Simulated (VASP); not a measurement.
Calculation: PBEsol GGA, VASP's PBE PAW potentials (set 64) (plane waves; VASP).

Input for VASP

File KPOINTS:
```
Regular mesh
0
G
  5 5 6
```

**POSCAR**
```
CaNi5
1
    4.8749400000     0.0000000000     0.0000000000
   -2.4374700000     4.2218220000     0.0000000000
    0.0000000000     0.0000000000     3.8950700000
Ca Ni
1 5
Direct
  0.0000000000   0.0000000000   0.0000000000
  0.5000000000   0.0000000000   0.5000000000
  0.5000000000   0.5000000000   0.5000000000
  0.0000000000   0.5000000000   0.5000000000
  0.3333330000   0.6666670000   0.0000000000
  0.6666670000   0.3333330000   0.0000000000
```

**INCAR**
```
LMAXMIX  =  4
ENCUT  =  300   ! plane-wave cut-off (eV)
EDIFF  =  1E-6   ! SCF stop (eV)
GGA  =  PS
LREAL  =  F   ! projection in real space or not
ISPIN  =  2
LORBIT  =  11
ISIF  =  2
LCHARG  =  F
NELM  =  100   ! most electronic steps
ALGO  =  Normal   ! blocked Davidson
ISMEAR  =  -1
LASPH  =  T   ! aspherical one-centre terms
SYSTEM  =  CaNi5
SIGMA  =  0.1
PREC  =  Accurate
LWAVE  =  F
```

POTCAR, in this order: Ca_sv Ni (PBE.64 set). Program: vasp_std. The INCAR's line for the spin-polarised start is left out here.

Output of the run:

File OSZICAR:
```
       N       E                     dE             d eps       ncg     rms          rms(c)
DAV:   1     0.358139783001E+03    0.35814E+03   -0.18938E+04  3280   0.129E+03
DAV:   2    -0.168516294480E+02   -0.37499E+03   -0.35650E+03  3289   0.325E+02
DAV:   3    -0.399613976725E+02   -0.23110E+02   -0.21677E+02  3856   0.101E+02
DAV:   4    -0.408332770946E+02   -0.87188E+00   -0.86784E+00  5149   0.158E+01
DAV:   5    -0.408473470806E+02   -0.14070E-01   -0.14060E-01  4390   0.175E+00    0.304E+01
DAV:   6    -0.488395941606E+02   -0.79922E+01   -0.14060E+02  3803   0.149E+02    0.433E+01
DAV:   7    -0.356414973945E+02    0.13198E+02   -0.53291E+01  3976   0.995E+01    0.168E+01
DAV:   8    -0.343130071633E+02    0.13285E+01   -0.10325E+01  4423   0.645E+01    0.129E+01
DAV:   9    -0.335446281776E+02    0.76838E+00   -0.54580E+00  4244   0.343E+01    0.413E+00
DAV:  10    -0.335255761786E+02    0.19052E-01   -0.13444E+00  4530   0.173E+01    0.272E+00
DAV:  11    -0.335006975032E+02    0.24879E-01   -0.25160E-01  4228   0.737E+00    0.676E-01
DAV:  12    -0.335025431695E+02   -0.18457E-02   -0.25266E-02  3854   0.151E+00    0.406E-01
DAV:  13    -0.335024847158E+02    0.58454E-04   -0.21532E-03  4944   0.422E-01    0.259E-01
DAV:  14    -0.335023600944E+02    0.12462E-03   -0.44005E-04  4598   0.319E-01    0.767E-02
DAV:  15    -0.335023434959E+02    0.16599E-04   -0.13970E-04  4653   0.142E-01    0.271E-02
DAV:  16    -0.335023417996E+02    0.16963E-05   -0.29861E-05  3724   0.661E-02    0.202E-02
DAV:  17    -0.335023384953E+02    0.33043E-05   -0.59608E-06  3358   0.382E-02    0.577E-03
DAV:  18    -0.335023385119E+02   -0.16643E-07   -0.13716E-06  1985   0.959E-03
   1 F= -.33502339E+02 E0= -.33366462E+02  d E =-.271754E+00  mag=     1.6761
```

### OUTCAR
```
------------------------ aborting loop because EDIFF is reached ----------------------------------------
  FORCE on cell =-STRESS in cart. coord.  units (eV):
  Direction    XX          YY          ZZ          XY          YZ          ZX
  --------------------------------------------------------------------------------------
  Total       -1.0465605     -1.0465606     -1.3891544      0.0000000      0.0000000      0.0000000
  in kB      -20.9165699    -20.9165710    -27.7636554      0.0000000      0.0000000      0.0000000
  external PRESSURE =     -23.1989321 kB  Pullay stress =       0.0000000 kB
  volume of cell :       80.16
      direct lattice vectors                 reciprocal lattice vectors
     4.874940000  0.000000000  0.000000000     0.205130730  0.118432279  0.000000000
    -2.437470000  4.221822000  0.000000000     0.000000000  0.236864558  0.000000000
     0.000000000  0.000000000  3.895070000     0.000000000  0.000000000  0.256734796
 POSITION                                       TOTAL-FORCE (eV/Angst)
 -----------------------------------------------------------------------------------
      0.00000      0.00000      0.00000        -0.000000      0.000000      0.000000
      2.43747      0.00000      1.94754        -0.000000      0.000000      0.000000
      1.21873      2.11091      1.94754        -0.000000      0.000000      0.000000
     -1.21873      2.11091      1.94754        -0.000000      0.000000      0.000000
     -0.00000      2.81455      0.00000        -0.000000      0.000000      0.000000
      2.43747      1.40727      0.00000         0.000000     -0.000000      0.000000
 -----------------------------------------------------------------------------------
    total drift:                                0.000000     -0.000000      0.000000
  FREE ENERGIE OF THE ION-ELECTRON SYSTEM (eV)
  ---------------------------------------------------
  free  energy   TOTEN  =       -33.5023385119 eV

  energy  without entropy=      -33.2305850098  energy(sigma->0) =      -33.36646176

 total charge

# of ion       s       p       d       tot
------------------------------------------
    1        2.059   5.860   0.318   8.237
    2        0.546   0.466   8.315   9.326
    3        0.546   0.466   8.315   9.326
    4        0.546   0.466   8.315   9.326
    5        0.533   0.442   8.350   9.324
    6        0.533   0.442   8.350   9.324
--------------------------------------------------
tot          4.763   8.140  41.961  54.864

 magnetization (x)

# of ion       s       p       d       tot
------------------------------------------
    1       -0.001  -0.003  -0.015  -0.020
    2       -0.003  -0.009   0.381   0.369
    3       -0.003  -0.009   0.381   0.369
    4       -0.003  -0.009   0.381   0.369
    5        0.000  -0.011   0.337   0.326
    6        0.000  -0.011   0.337   0.326
--------------------------------------------------
tot         -0.009  -0.052   1.801   1.740
```
(Selected blocks of OUTCAR.)

At this cut-off the stress carries a Pulay error, which pulls relaxed volumes low. The run has a spin-polarised start.

The structure comes from a computed database's CaNi5 entry (P6/mmm); how it stands against other phases isn't given here. The cell was not relaxed at this level.
